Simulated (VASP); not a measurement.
Input and output of a VASP LDA single-point calculation on ZnSe (distorted wurtzite)

INCAR

```
ISIF = 2
NBANDS = 26
GGA = CA
SIGMA = 0.02
EDIFF = 1E-7
PREC = Accurate
LCHARG = .FALSE.
IBRION = -1
NSW = 0
LWAVE = .FALSE.
LASPH = .TRUE.
LREAL = .FALSE.
ISMEAR = -1
NELM = 120
ENCUT = 520
```

KPOINTS

```
KPOINTS created by Atomic Simulation Environment
0
Gamma
6 6 4
0 0 0
```

POSCAR

```
Zn Se
 1.0000000000000000
     3.9348000000000001    0.0687000000000000   -0.0225000000000000
    -1.9078999999999999    3.4843000000000002   -0.0365000000000000
    -0.0370000000000000   -0.0905000000000000    6.5617000000000001
 Zn  Se
   2   2
Cartesian
 -0.0205998600000000  2.4720189700000001  6.2699100100000003
  2.0104764299999998  1.3519977900000000  3.2909111700000002
  0.1307872299999999  2.1670875600000001  2.4564203999999998
  1.9446141100000001  1.0442092800000000  5.8565528999999996
```

VASP ran with the recommended LDA PAW datasets (36 valence electrons in the cell).

Command

```
mpirun -np 1 vasp_std
```

OSZICAR

```
N       E                     dE             d eps       ncg     rms          rms(c)
DAV:   1     0.235405822840E+03    0.23541E+03   -0.16786E+04  3952   0.159E+03
DAV:   2     0.850447951490E+01   -0.22690E+03   -0.21764E+03  4034   0.338E+02
DAV:   3    -0.140161853032E+02   -0.22521E+02   -0.22266E+02  4830   0.107E+02
DAV:   4    -0.144758657909E+02   -0.45968E+00   -0.45892E+00  4480   0.153E+01
DAV:   5    -0.144789533463E+02   -0.30876E-02   -0.30870E-02  4754   0.123E+00    0.799E+00
DAV:   6    -0.137363163742E+02    0.74264E+00   -0.15682E+00  5254   0.341E+01    0.585E+00
DAV:   7    -0.136824044318E+02    0.53912E-01   -0.83491E-01  4392   0.620E+00    0.216E+00
DAV:   8    -0.136733621129E+02    0.90423E-02   -0.39157E-02  4852   0.197E+00    0.567E-01
DAV:   9    -0.136714827981E+02    0.18793E-02   -0.88058E-03  5498   0.155E+00    0.110E-01
DAV:  10    -0.136715017326E+02   -0.18934E-04   -0.14915E-03  4818   0.588E-01    0.649E-02
DAV:  11    -0.136715026691E+02   -0.93653E-06   -0.15347E-04  4692   0.111E-01    0.147E-02
DAV:  12    -0.136715001785E+02    0.24906E-05   -0.22944E-05  5444   0.830E-02    0.592E-03
DAV:  13    -0.136715005337E+02   -0.35522E-06   -0.58813E-06  4492   0.213E-02    0.259E-03
DAV:  14    -0.136715005037E+02    0.29997E-07   -0.62666E-07  5276   0.113E-02
   1 F= -.13671501E+02 E0= -.13671501E+02  d E =-.794890E-09
```

From OUTCAR

```
k-points           NKPTS =     76   k-points in BZ     NKDIM =     76   number of bands    NBANDS=     26

   NELECT =      36.0000    total number of electrons

   dimension x,y,z NGX =    30 NGY =   30 NGZ =   50
   dimension x,y,z NGXF=    60 NGYF=   60 NGZF=  100

  energy-cutoff  :      520.00
  volume of cell :       90.80
      direct lattice vectors                 reciprocal lattice vectors
     3.934800000  0.068700000 -0.022500000     0.251754049  0.137887891  0.003321358
    -1.907900000  3.484300000 -0.036500000    -0.004942131  0.284336317  0.003893744
    -0.037000000 -0.090500000  6.561700000     0.000835771  0.002054460  0.152432579

 k-points in reciprocal lattice and weights: KPOINTS created by Atomic Simulation Env
   0.00000000  0.00000000  0.00000000       0.007
   0.16666667  0.00000000  0.00000000       0.014
   0.33333333  0.00000000 -0.00000000       0.014
   0.50000000  0.00000000  0.00000000       0.007
   0.00000000  0.16666667  0.00000000       0.014
   0.16666667  0.16666667  0.00000000       0.014
   0.33333333  0.16666667 -0.00000000       0.014
   0.50000000  0.16666667  0.00000000       0.014
   ...

 E-fermi :   2.2173

 k-point     1 :       0.0000    0.0000    0.0000
  band No.  band energies     occupation
      1     -12.1842      2.00000
      2     -10.9193      2.00000
      3      -5.9706      2.00000
      4      -5.8266      2.00000
      5      -5.4856      2.00000
      6      -5.3613      2.00000
      7      -5.3370      2.00000
      8      -5.1137      2.00000
      9      -4.9206      2.00000
     10      -4.7562      2.00000
     11      -4.7016      2.00000
     12      -4.6622      2.00000
     13      -3.3223      2.00000
     14      -0.0490      2.00000
     15       0.7184      2.00000
     16       1.4549      2.00000
     17       1.5690      2.00000
     18       1.8899      2.00000
     19       2.5429      0.00000
     20       3.6512      0.00000
     21       6.7304      0.00000
     22       7.1687      0.00000
     23       7.5478      0.00000
     24       8.3399      0.00000
     25       9.2607      0.00000
     26       9.9884      0.00000

 k-point     2 :       0.1667    0.0000    0.0000
  band No.  band energies     occupation
      1     -12.0404      2.00000
      2     -10.8063      2.00000
      3      -5.9722      2.00000
      4      -5.7818      2.00000
      5      -5.4955      2.00000
      6      -5.3668      2.00000
      7      -5.3303      2.00000
      8      -5.1059      2.00000
      9      -4.8837      2.00000
     10      -4.7745      2.00000
     11      -4.7001      2.00000
     12      -4.6383      2.00000
     13      -3.0951      2.00000
     14      -1.0825      2.00000
     15      -0.3281      2.00000
     16       0.2575      2.00000
     17       1.2731      2.00000
     18       1.6833      2.00000
     19       3.9428      0.00000
     20       4.7083      0.00000
     21       6.4184      0.00000
     22       7.1793      0.00000
     23       8.0175      0.00000
     24       8.4433      0.00000
     25       9.3245      0.00000
     26       9.6225      0.00000

 k-point     3 :       0.3333    0.0000   -0.0000
  band No.  band energies     occupation
      1     -11.7197      2.00000
      2     -10.5666      2.00000
      3      -5.9415      2.00000
      4      -5.7034      2.00000
      5      -5.4799      2.00000
      6      -5.3719      2.00000
      7      -5.3103      2.00000
      8      -5.0373      2.00000
      9      -4.8713      2.00000
     10      -4.7595      2.00000
     11      -4.6818      2.00000
     12      -4.6000      2.00000
     13      -3.1045      2.00000
     14      -2.2377      2.00000
     15      -1.7789      2.00000
     16      -0.4983      2.00000
     17       0.6265      2.00000
     18       1.2578      2.00000
     19       4.1584      0.00000
     20       5.0493      0.00000
     21       6.2384      0.00000
     22       7.6629      0.00000
     23       8.6728      0.00000
     24       9.0895      0.00000
     25       9.6287      0.00000
     26      10.4256      0.00000

 k-point     4 :       0.5000    0.0000    0.0000
  band No.  band energies     occupation
      1     -11.5378      2.00000
      2     -10.4400      2.00000
      3      -5.8967      2.00000
      4      -5.6831      2.00000
      5      -5.4246      2.00000
      6      -5.3577      2.00000
      7      -5.2951      2.00000
      8      -4.9689      2.00000
      9      -4.8887      2.00000
     10      -4.7212      2.00000
     11      -4.6617      2.00000
     12      -4.6319      2.00000
     13      -3.6104      2.00000
     14      -2.8565      2.00000
     15      -1.5549      2.00000
     16      -0.7594      2.00000
     17       0.0870      2.00000
     18       1.0092      2.00000
     19       3.9510      0.00000
     20       5.0558      0.00000
     21       5.8448      0.00000
     22       8.1393      0.00000
     23       8.7182      0.00000
     24       9.4687      0.00000
     25       9.9658      0.00000
     26      11.6034      0.00000

 k-point     5 :       0.0000    0.1667    0.0000
  band No.  band energies     occupation
      1     -12.0275      2.00000
      2     -10.8271      2.00000
      3      -5.9759      2.00000
      4      -5.7560      2.00000
      5      -5.5145      2.00000
      6      -5.3524      2.00000
      7      -5.3431      2.00000
      8      -5.0975      2.00000
      9      -4.9159      2.00000
     10      -4.7635      2.00000
     11      -4.6966      2.00000
     12      -4.6406      2.00000
     13      -3.0869      2.00000
     14      -1.4855      2.00000
     15       0.2575      2.00000
     16       0.3733      2.00000
     17       1.2213      2.00000
     18       1.4738      2.00000
     19       3.9459      0.00000
     20       4.6819      0.00000
     21       6.6806      0.00000
     22       7.4878      0.00000
     23       7.6810      0.00000
     24       8.3439      0.00000
     25       8.9256      0.00000
     26       9.4784      0.00000

 k-point     6 :       0.1667    0.1667    0.0000
  band No.  band energies     occupation
      1     -11.7899      2.00000
      2     -10.6699      2.00000
      3      -5.9490      2.00000
      4      -5.6883      2.00000
      5      -5.5204      2.00000
      6      -5.3682      2.00000
      7      -5.3222      2.00000
      8      -5.0812      2.00000
      9      -4.8710      2.00000
     10      -4.7915      2.00000
     11      -4.6758      2.00000
     12      -4.6091      2.00000
     13      -2.9399      2.00000
     14      -2.2463      2.00000
     15      -1.0602      2.00000
     16      -0.4703      2.00000
     17       0.4725      2.00000
     18       1.1248      2.00000
     19       5.0906      0.00000
     20       5.7745      0.00000
     21       6.6744      0.00000
     22       6.9721      0.00000
     23       8.0393      0.00000
     24       8.2727      0.00000
     25       9.5526      0.00000
     26      10.1899      0.00000

 k-point     7 :       0.3333    0.1667   -0.0000
  band No.  band energies     occupation
      1     -11.5242      2.00000
      2     -10.4704      2.00000
      3      -5.8961      2.00000
      4      -5.6395      2.00000
      5      -5.4450      2.00000
      6      -5.3907      2.00000
      7      -5.2793      2.00000
      8      -5.0151      2.00000
      9      -4.8483      2.00000
     10      -4.7703      2.00000
     11      -4.6634      2.00000
     12      -4.5759      2.00000
     13      -3.4586      2.00000
     14      -2.5356      2.00000
     15      -1.6885      2.00000
     16      -1.2809      2.00000
     17      -0.0436      2.00000
     18       0.4978      2.00000
     19       5.4055      0.00000
     20       5.6390      0.00000
     21       6.2294      0.00000
     22       7.6889      0.00000
     23       8.4309      0.00000
     24       9.5601      0.00000
     25      10.2099      0.00000
     26      10.6351      0.00000

 k-point     8 :       0.5000    0.1667    0.0000
  band No.  band energies     occupation
      1     -11.5275      2.00000
      2     -10.4303      2.00000
      3      -5.9382      2.00000
      4      -5.6036      2.00000
      5      -5.4762      2.00000
      6      -5.3504      2.00000
      7      -5.2700      2.00000
      8      -4.9595      2.00000
      9      -4.8579      2.00000
     10      -4.7282      2.00000
     11      -4.6970      2.00000
     12      -4.5743      2.00000
     13      -3.3748      2.00000
     14      -2.7050      2.00000
     15      -1.7330      2.00000
     16      -1.3049      2.00000
     17      -0.1414      2.00000
     18       0.6757      2.00000
     19       5.3745      0.00000
     20       5.6114      0.00000
     21       6.1752      0.00000
     22       7.6957      0.00000
     23       8.0816      0.00000
     24       8.9222      0.00000
     25       9.7959      0.00000
     26      10.8570      0.00000

 ...

  Total        1.0531285      3.4263878     -2.0133338     -1.4290962     -1.5270932      1.0076405
  in kB       18.5822916     60.4580873    -35.5249656    -25.2161831    -26.9453256     17.7796623
  external PRESSURE =      14.5051378 kB  Pullay stress =       0.0000000 kB

 POSITION                                       TOTAL-FORCE (eV/Angst)
 -----------------------------------------------------------------------------------
     -0.02060      2.47202      6.26991        -0.024213     -3.585298      1.471334
      2.01048      1.35200      3.29091         1.221953     -1.264658      0.487190
      0.13079      2.16709      2.45642        -1.367212      1.290287     -0.628390
      1.94461      1.04421      5.85655         0.169472      3.559669     -1.330133
 -----------------------------------------------------------------------------------
    total drift:                               -0.001352      0.000144      0.000541

  FREE ENERGIE OF THE ION-ELECTRON SYSTEM (eV)
  ---------------------------------------------------
  free  energy   TOTEN  =       -13.6715005037 eV

  energy  without entropy=      -13.6715005029  energy(sigma->0) =      -13.67150050
```

```yaml
gap_between_bands_v_and_c_on_the_k_mesh: 0.65 eV
least_direct_gap_on_the_k_mesh: 0.65 eV
pressure: 1.5 GPa
largest_force: 3.88 eV/Å
```

Band v is the last that the valence electrons fill when counted band by band, and c is the next.

The run took about 3.1 min on one core of a shared host (Intel Xeon Platinum 8488C) and held 0.27 GiB at most.
